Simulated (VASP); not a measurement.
# GaN (P3m1) in VASP: notebook, part 3 of 3

VASP 6.6.1. The steps go on from the part before.

## (5) Relaxation of cell and atoms, PBEsol

INCAR reads:

```
PREC = Accurate ; ENCUT = 600
EDIFF = 1E-7 ; ISMEAR = 0
SIGMA = 0.02 ; LREAL = F
LASPH = T ; NELM = 120
ALGO = Normal ; ISIF = 3
LWAVE = F ; LCHARG = F
GGA = PS ; IBRION = 2
NSW = 65 ; EDIFFG = -0.01
GGA_COMPAT = F ; NELMIN = 4
LUSENCCL = F
```

KPOINTS reads:

```
regular mesh
0
Gamma
  12 12 2
```

POSCAR reads:

```
GaN
1.0
    3.1826870481      0.0000000000      0.0000000000
   -1.5913435241      2.7562878360      0.0000000000
    0.0000000000      0.0000000000     18.1502988330
Ga N
7 7
Direct
    0.0000000000      0.0000000000      0.0000000000
    0.3333333333      0.6666666667      0.1428571429
    0.6666666667      0.3333333333      0.2857142857
    0.0000000000      0.0000000000      0.4285714286
    0.6666666667      0.3333333333      0.5714285714
    0.0000000000      0.0000000000      0.7142857143
    0.6666666667      0.3333333333      0.8571428571
    0.0000000000      0.0000000000      0.1071428571
    0.3333333333      0.6666666667      0.2500000000
    0.6666666667      0.3333333333      0.3928571429
    0.0000000000      0.0000000000      0.5357142857
    0.6666666667      0.3333333333      0.6785714286
    0.0000000000      0.0000000000      0.8214285714
    0.6666666667      0.3333333333      0.9642857143
```

Potentials or basis: VASP PAW PBE potentials, release 64 (Ga_d, N).

The run is started by

```
$ cat potpaw_PBE.64/Ga_d/POTCAR potpaw_PBE.64/N/POTCAR > POTCAR
$ mpirun -np 1 vasp_std > vasp.out
```

OUTCAR:

```text
PREC = Accurate
   ENCUT = 600
   EDIFF = 1E-7
   ISMEAR = 0
   LREAL = F
   LASPH = T
   NELM = 120
   ISIF = 3
   GGA = PS
   IBRION = 2
   NSW = 65
   EDIFFG = -0.01
   NELMIN = 4

 ion  position               nearest neighbor table
   1  0.000  0.000  0.000-   8 1.94  14 1.95  14 1.95  14 1.95
   2  0.333  0.667  0.143-   9 1.94   8 1.95   8 1.95   8 1.95
   3  0.667  0.333  0.286-  10 1.94   9 1.95   9 1.95   9 1.95
   4  0.000  0.000  0.429-  11 1.94  10 1.95  10 1.95  10 1.95
   5  0.667  0.333  0.571-  12 1.94  11 1.95  11 1.95  11 1.95
   6  0.000  0.000  0.714-  13 1.94  12 1.95  12 1.95  12 1.95
   7  0.667  0.333  0.857-  14 1.94  13 1.95  13 1.95  13 1.95
   8  0.000  0.000  0.107-   1 1.94   2 1.95   2 1.95   2 1.95
   9  0.333  0.667  0.250-   2 1.94   3 1.95   3 1.95   3 1.95
  10  0.667  0.333  0.393-   3 1.94   4 1.95   4 1.95   4 1.95
  11  0.000  0.000  0.536-   4 1.94   5 1.95   5 1.95   5 1.95
  12  0.667  0.333  0.679-   5 1.94   6 1.95   6 1.95   6 1.95
  13  0.000  0.000  0.821-   6 1.94   7 1.95   7 1.95   7 1.95
  14  0.667  0.333  0.964-   7 1.94   1 1.95   1 1.95   1 1.95

  LATTYP: Found a hexagonal cell.
 ALAT       =     3.1826870481
 C/A-ratio  =     5.7028223506

  Lattice vectors:

 A1 = (   3.1826870481,   0.0000000000,   0.0000000000)
 A2 = (  -1.5913435241,   2.7562878360,   0.0000000000)
 A3 = (   0.0000000000,   0.0000000000,  18.1502988330)

Analysis of symmetry for initial positions (statically):
=====================================================================
 Subroutine PRICEL returns:
 Original cell was already a primitive cell.

 Routine SETGRP: Setting up the symmetry group for a
 hexagonal supercell.

 Subroutine GETGRP returns: Found  6 space group operations
 (whereof  6 operations were pure point group operations)
 out of a pool of 24 trial point group operations.

The static configuration has the point symmetry C_3v.

Analysis of symmetry for dynamics (positions and initial velocities):
=====================================================================
 Subroutine PRICEL returns:
 Original cell was already a primitive cell.

 Routine SETGRP: Setting up the symmetry group for a
 hexagonal supercell.

 Subroutine GETGRP returns: Found  6 space group operations
 (whereof  6 operations were pure point group operations)
 out of a pool of 24 trial point group operations.

The dynamic configuration has the point symmetry C_3v.

 Subroutine INISYM returns: Found  6 space group operations
 (whereof  6 operations are pure point group operations),
 and found     1 'primitive' translations

----------------------------------------------------------------------------------------

                                     Primitive cell

  volume of cell :     159.2217

  direct lattice vectors                    reciprocal lattice vectors
     3.182687048  0.000000000  0.000000000     0.314199915  0.181403406 -0.000000000
    -1.591343524  2.756287836  0.000000000     0.000000000  0.362806811  0.000000000
     0.000000000  0.000000000 18.150298833     0.000000000 -0.000000000  0.055095512

  length of vectors
     3.182687048  3.182687048 18.150298833     0.362806811  0.362806811  0.055095512

  position of ions in fractional coordinates (direct lattice)
     0.000000000  0.000000000  0.000000000
     0.333333333  0.666666667  0.142857143
     0.666666667  0.333333333  0.285714286
[... 61 lines left out ...]
  0.333333  0.000000  0.000000      6.000000
  0.416667  0.000000  0.000000      6.000000
[... 16 lines left out ...]
  0.250000  0.000000  0.500000      6.000000
  0.333333  0.000000  0.500000      6.000000
 [... further k-points ...]
   k-points           NKPTS =     38   k-points in BZ     NKDIM =     38   number of bands    NBANDS=     75
   number of dos      NEDOS =    301   number of ions     NIONS =     14
   total plane-waves  NPLWV = 117600
   dimension x,y,z NGX =    28 NGY =   28 NGZ =  150
   dimension x,y,z NGXF=    56 NGYF=   56 NGZF=  300
   ions per type =               7   7
   NGX,Y,Z   is equivalent  to a cutoff of  14.63, 14.63, 13.74 a.u.
   NGXF,Y,Z  is equivalent  to a cutoff of  29.25, 29.25, 27.48 a.u.
 SYSTEM =  unknown system
   PREC   = accura    normal or accurate (medium, high low for compatibility)
   ISTART =      0    job   : 0-new  1-cont  2-samecut
   ICHARG =      2    charge: 1-file 2-atom 10-const
   ISPIN  =      1    spin polarized calculation?
   LNONCOLLINEAR =      F non collinear calculations
   LSORBIT =      F    spin-orbit coupling
   LASPH  =      T    aspherical Exc in radial PAW
   ENCUT  =  600.0 eV  44.10 Ry    6.64 a.u.   6.36  6.36 36.25*2*pi/ulx,y,z
   NELM   =    120;   NELMIN=  4; NELMDL= -5     # of ELM steps
   EDIFF  = 0.1E-06   stopping-criterion for ELM
   LREAL  =      F    real-space projection
   EDIFFG = -.1E-01   stopping-criterion for IOM
   NSW    =     65    number of steps for IOM
   IBRION =      2    ionic relax: 0-MD 1-quasi-New 2-CG
   NFREE  =      1    steps in history (QN), initial steepest desc. (CG)
   ISIF   =      3    stress and relaxation
   ISYM   =      2    0-nonsym 1-usesym 2-fastsym
   POTIM  = 0.5000    time-step for ionic-motion
   TEBEG  =    0.0;   TEEND  =   0.0 temperature during run
   PSTRESS=    0.0 pullay stress
   NELECT =     126.0000    total number of electrons
   NUPDOWN=      -1.0000    fix difference up-down
   EMIN   =  10.00;   EMAX   =-10.00  energy-range for DOS
   EFERMI =   0.00;   METHOD = LEGACY
   ISMEAR =     0;   SIGMA  =   0.02  broadening in eV -4-tet -1-fermi 0-gaus
   EFERMI_NEDOS =   21; number of points for ismear=-14 and -15
   IALGO  =     38    algorithm
   IMIX   =      4    mixing-type and parameters
     AMIX     =   0.40;   BMIX     =  1.00
     AMIX_MAG =   1.60;   BMIX_MAG =  1.00
  volume/ion in A,a.u.               =      11.37        76.75
  Fermi-wavevector in a.u.,A,eV,Ry     =   1.514250  2.861518 31.197521  2.292953
  Thomas-Fermi vector in A             =   2.623933
   LORBIT       =      0    0 simple, 1 ext, 2 COOP (PROOUT), +10 PAW based schemes
   GGA     = PS    functional components
   LHFCALC =     F    Hartree Fock is set to
   AEXX    =    0.0000 exact exchange contribution
   IVDW    =     0    specifies the selected vdW correction
   LEPSILON=     F    determine dielectric tensor
   LRPA    =     F    only Hartree local field effects (RPA)
 conjugate gradient relaxation of ions
 non-spin polarized calculation
 Gauss-broadening in eV      SIGMA  =   0.02
  energy-cutoff  :      600.00
  volume of cell :      159.22
 maximum number of plane-waves:      5348
 NGX is ok and might be reduce to    28
   NGX = 13   NGY = 13   NGZ = 73

--------------------------------------- Ionic step        1  -------------------------------------------

 number of electron     126.0000005 magnetization

 Free energy of the ion-electron system (eV)
  ---------------------------------------------------
  ext. energy  EPLUGINS =         0.00000000
  ---------------------------------------------------
  free energy    TOTEN  =       -91.91704583 eV

  energy without entropy =      -91.91704583  energy(sigma->0) =      -91.91704583

------------------------ aborting loop because EDIFF is reached ----------------------------------------

  FORCE on cell =-STRESS in cart. coord.  units (eV):
  Direction    XX          YY          ZZ          XY          YZ          ZX
  --------------------------------------------------------------------------------------
  -------------------------------------------------------------------------------------
  Total       -0.6789098     -0.6789098      0.2144734      0.0000000      0.0000000      0.0000000
  in kB       -6.8315673     -6.8315673      2.1581504      0.0000000      0.0000000      0.0000000
  external PRESSURE =      -3.8349947 kB  Pullay stress =       0.0000000 kB
[... 179 lines left out ...]
--------------------------------------- Ionic step        5  -------------------------------------------

 number of electron     126.0000005 magnetization

 Free energy of the ion-electron system (eV)
  ---------------------------------------------------
  ext. energy  EPLUGINS =         0.00000000
  ---------------------------------------------------
  free energy    TOTEN  =       -91.91882478 eV

  energy without entropy =      -91.91882478  energy(sigma->0) =      -91.91882478

 E-fermi :   5.3627     XC(G=0): -11.9419

 val. band max:        5.2571830068   @ k =   0.0000   0.0000   0.0000
 cond. band min:       7.0713715326   @ k =   0.0000   0.0000   0.0000
 fundamental gap:      1.8141885258
 Fermi energy:         5.3627200001

 k-point     1 :       0.0000    0.0000    0.0000
  band No.  band energies     occupation
      1     -10.7802      2.00000
      2     -10.5459      2.00000
      3     -10.5363      2.00000
      4     -10.0850      2.00000
      5     -10.0802      2.00000
      6      -9.8520      2.00000
[... 1861 lines left out ...]
     74      12.8652      0.00000
     75      13.2066      0.00000

 [... further k-points ...]
[... 5 lines left out ...]
  --------------------------------------------------------------------------------------
  -------------------------------------------------------------------------------------
  Total        0.0169846      0.0169846     -0.0704275     -0.0000000      0.0000000      0.0000000
  in kB        0.1712448      0.1712448     -0.7100757     -0.0000000      0.0000000      0.0000000
  external PRESSURE =      -0.1225287 kB  Pullay stress =       0.0000000 kB
[... 29 lines left out ...]
  FREE ENERGIE OF THE ION-ELECTRON SYSTEM (eV)
  ---------------------------------------------------
  free  energy   TOTEN  =       -91.9188247839 eV

  energy  without entropy=      -91.9188247839  energy(sigma->0) =      -91.91882478

 reached required accuracy - stopping structural energy minimisation
```

Run time: 16 min. Hardware: 1 × NVIDIA H100 80GB with 1 thread of AMD EPYC 7R13 (Zen 3), shared host; peak memory 1.6 GiB.

Results:

```
Free energy                            : -91.9188 eV
Relaxed volume                         : 11.35 Å³/atom
Relaxed cell                           : a = 3.179 Å, b = 3.179 Å, c = 18.156 Å, α = 90.00°, β = 90.00°, γ = 120.00°
Space group after relaxing (to 0.05 Å) : P3m1 (No. 156)
Energy gained by relaxing              : 0.1 meV/atom
Ionic steps                            : 5
Pressure after relaxing                : 0.0 GPa
Largest force after relaxing           : 0.006 eV/Å
Band gap on the k mesh                 : 1.81 eV, direct
```

Forces in eV/Å, atoms in the order of the input:
```
Ga   0.000  0.000 -0.004
Ga   0.000  0.000 -0.006
Ga   0.000  0.000  0.002
Ga   0.000  0.000  0.004
Ga   0.000  0.000  0.005
Ga   0.000  0.000  0.001
Ga   0.000  0.000 -0.002
N    0.000  0.000 -0.004
N    0.000  0.000 -0.002
N    0.000  0.000  0.002
N    0.000  0.000  0.004
N    0.000  0.000  0.000
N    0.000  0.000  0.002
N    0.000  0.000 -0.002
```

Stress tensor (GPa, compression positive):
```
 0.02  0.00  0.00
 0.00  0.02  0.00
 0.00  0.00 -0.07
```

The path:
```csv
step,energy change (eV),largest force (eV/Å),pressure (GPa),volume (Å³)
1,0.0000,0.1030,-0.38,159.22
2,-0.0005,0.0656,0.36,158.59
3,-0.0017,0.0175,0.00,158.88
4,-0.0017,0.0159,0.04,158.87
5,-0.0018,0.0056,-0.01,158.91
```

Final structure:
```yaml
crystal:
  lattice:
    - [3.17907, 0.00000, 0.00000]
    - [-1.58953, 2.75315, 0.00000]
    - [0.00000, 0.00000, 18.15589]
  atoms:
    - { symbol: Ga, position: [0.00000, 0.00000, 0.99981] }
    - { symbol: Ga, position: [0.33333, 0.66667, 0.14273] }
    - { symbol: Ga, position: [0.66667, 0.33333, 0.28558] }
    - { symbol: Ga, position: [0.00000, 0.00000, 0.42853] }
    - { symbol: Ga, position: [0.66667, 0.33333, 0.57132] }
    - { symbol: Ga, position: [0.00000, 0.00000, 0.71418] }
    - { symbol: Ga, position: [0.66667, 0.33333, 0.85705] }
    - { symbol: N, position: [0.00000, 0.00000, 0.10724] }
    - { symbol: N, position: [0.33333, 0.66667, 0.25013] }
    - { symbol: N, position: [0.66667, 0.33333, 0.39296] }
    - { symbol: N, position: [0.00000, 0.00000, 0.53585] }
    - { symbol: N, position: [0.66667, 0.33333, 0.67868] }
    - { symbol: N, position: [0.00000, 0.00000, 0.82153] }
    - { symbol: N, position: [0.66667, 0.33333, 0.96442] }
```

Levels at points of the mesh, in eV from the valence-band top:
| k point | band 61 | band 62 | band 63 | band 64 | band 65 | band 66 |
| --- | --- | --- | --- | --- | --- | --- |
| (0.00, 0.00, 0.00) | -0.04 | 0.00 | 0.00 | 1.81 | 3.19 | 3.22 |
| (0.50, 0.00, 0.00) | -1.29 | -1.14 | -1.09 | 3.57 | 4.22 | 4.34 |
| (0.00, 0.00, 0.50) | -0.09 | -0.03 | -0.03 | 2.28 | 2.42 | 3.87 |
| (0.50, 0.00, 0.50) | -1.40 | -1.34 | -1.01 | 3.54 | 4.26 | 4.36 |

Caveat: the PAW data sets were made with another functional, which shifts forces and pressure a little. A k mesh can miss the band edges.

## (6) Relaxation of cell and atoms, PBEsol

INCAR reads:

```
SYSTEM = GaN
ALGO = Normal ; EDIFF = 1E-7
EDIFFG = -0.01 ; ENCUT = 600
GGA = PS ; GGA_COMPAT = .False.
IBRION = 2 ; ISIF = 3
ISMEAR = 0 ; LASPH = .True.
LCHARG = .False. ; LREAL = .False.
LUSENCCL = .False. ; LWAVE = .False.
NELM = 120 ; NELMIN = 4
NSW = 65 ; PREC = Accurate
SIGMA = 0.02
```

KPOINTS reads:

```
k-points
0
Gamma
  12 12 2
  0 0 0
```

POSCAR reads:

```
GaN
1.0
    3.1826870481      0.0000000000      0.0000000000
   -1.5913435241      2.7562878360      0.0000000000
    0.0000000000      0.0000000000     23.3360984995
Ga N
9 9
Direct
    0.0000000000      0.0000000000      0.0000000000
    0.3333333333      0.6666666667      0.1111111111
    0.0000000000      0.0000000000      0.2222222222
    0.6666666667      0.3333333333      0.3333333333
    0.3333333333      0.6666666667      0.4444444444
    0.6666666667      0.3333333333      0.5555555556
    0.0000000000      0.0000000000      0.6666666667
    0.6666666667      0.3333333333      0.7777777778
    0.3333333333      0.6666666667      0.8888888889
    0.0000000000      0.0000000000      0.0833333333
    0.3333333333      0.6666666667      0.1944444444
    0.0000000000      0.0000000000      0.3055555556
    0.6666666667      0.3333333333      0.4166666667
    0.3333333333      0.6666666667      0.5277777778
    0.6666666667      0.3333333333      0.6388888889
    0.0000000000      0.0000000000      0.7500000000
    0.6666666667      0.3333333333      0.8611111111
    0.3333333333      0.6666666667      0.9722222222
```

Potentials or basis: VASP PAW PBE potentials, release 64 (Ga_d, N).

The run is started by

```
$ cat potpaw_PBE.64/Ga_d/POTCAR potpaw_PBE.64/N/POTCAR > POTCAR
$ mpirun -np 1 vasp_std > vasp.out
```

It took 22 min on 1 × NVIDIA H100 80GB with 1 thread of AMD EPYC 7R13 (Zen 3), shared host; peak memory 1.8 GiB.

It converged, with:

```
Free energy                            : -118.1712 eV
Relaxed volume                         : 11.35 Å³/atom
Relaxed cell                           : a = 3.179 Å, b = 3.179 Å, c = 23.345 Å, α = 90.00°, β = 90.00°, γ = 120.00°
Space group after relaxing (to 0.05 Å) : P3m1 (No. 156)
Energy gained by relaxing              : 0.1 meV/atom
Ionic steps                            : 5
Pressure after relaxing                : 0.0 GPa
Largest force after relaxing           : 0.006 eV/Å
Band gap on the k mesh                 : 1.80 eV, direct
```

Forces on the atoms (eV/Å):
```
Ga   0.000  0.000  0.004
Ga   0.000  0.000  0.003
Ga   0.000  0.000 -0.003
Ga   0.000  0.000 -0.001
Ga   0.000  0.000  0.001
Ga   0.000  0.000  0.005
Ga   0.000  0.000 -0.004
Ga   0.000  0.000  0.001
Ga   0.000  0.000 -0.001
N    0.000  0.000  0.005
N    0.000  0.000 -0.001
N    0.000  0.000 -0.006
N    0.000  0.000  0.002
N    0.000  0.000  0.000
N    0.000  0.000  0.000
N    0.000  0.000  0.001
N    0.000  0.000 -0.006
N    0.000  0.000  0.000
```

Step by step:
```
step  energy change (eV)  largest force (eV/Å)  pressure (GPa)  volume (Å³)
   1              0.0000                0.0923           -0.38       204.71
   2             -0.0007                0.0624            0.36       203.92
   3             -0.0020                0.0146            0.01       204.28
   4             -0.0020                0.0132            0.03       204.27
   5             -0.0020                0.0062            0.00       204.30
```

Final structure:
```
Ga N
1.0
     3.17891    0.00000    0.00000
    -1.58946    2.75302    0.00000
     0.00000    0.00000   23.34459
Ga N
9 9
Direct
  0.00000 0.00000 0.99998
  0.33333 0.66667 0.11106
  0.00000 0.00000 0.22210
  0.66667 0.33333 0.33324
  0.33333 0.66667 0.44444
  0.66667 0.33333 0.55542
  0.00000 0.00000 0.66666
  0.66667 0.33333 0.77765
  0.33333 0.66667 0.88880
  0.00000 0.00000 0.08342
  0.33333 0.66667 0.19453
  0.00000 0.00000 0.30562
  0.66667 0.33333 0.41672
  0.33333 0.66667 0.52789
  0.66667 0.33333 0.63892
  0.00000 0.00000 0.75010
  0.66667 0.33333 0.86117
  0.33333 0.66667 0.97228
```

Levels at points of the mesh, in eV from the valence-band top:
```tsv
k point	band 79	band 80	band 81	band 82	band 83	band 84
(0.00, 0.00, 0.00)	-0.02	0.00	0.00	1.80	2.76	2.85
(0.50, 0.00, 0.00)	-1.29	-1.07	-1.06	3.71	3.73	4.00
(0.00, 0.00, 0.50)	-0.04	-0.03	-0.03	2.15	2.17	3.38
(0.50, 0.00, 0.50)	-1.26	-1.23	-1.00	3.58	3.89	4.08
```

Caveat: the PAW data sets were made with another functional, which shifts forces and pressure a little. As with any semilocal functional, this PBEsol gap is likely too small.

## (7) Summary

| task | cell | cutoff (eV) | gap on the mesh (eV) | pressure (GPa) | relaxed volume (Å³/atom) | largest force (eV/Å) |
| --- | --- | --- | --- | --- | --- | --- |
| single point | a = 3.182, b = 3.182, c = 23.349 Å, angles 90.0, 90.0, 120.0°, 18 atoms | 520 | 1.81 | -0.2 | - | 0.01 |
| single point | a = 3.182, b = 3.182, c = 15.566 Å, angles 90.0, 90.0, 120.0°, 12 atoms | 520 | 1.83 | -0.2 | - | 0.01 |
| relaxation of cell and atoms | relaxed from a = 3.183, b = 3.183, c = 23.336 Å, angles 90.0, 90.0, 120.0°, 18 atoms | 600 | 1.80 | 0.0 | 11.35 | 0.01 |
| relaxation of cell and atoms | relaxed from a = 3.183, b = 3.183, c = 18.150 Å, angles 90.0, 90.0, 120.0°, 14 atoms | 600 | 1.81 | 0.0 | 11.35 | 0.01 |

Alike in all rows: level PBEsol; potentials or basis VASP PAW PBE potentials, release 64 (Ga_d, N); no spin polarisation; k mesh 12 × 12 × 2; smearing gaussian 0.02 eV.

Caveats: the PAW data sets were made with another functional, which shifts forces and pressure a little.

Absolute energies hang on the potentials; compare differences alone.
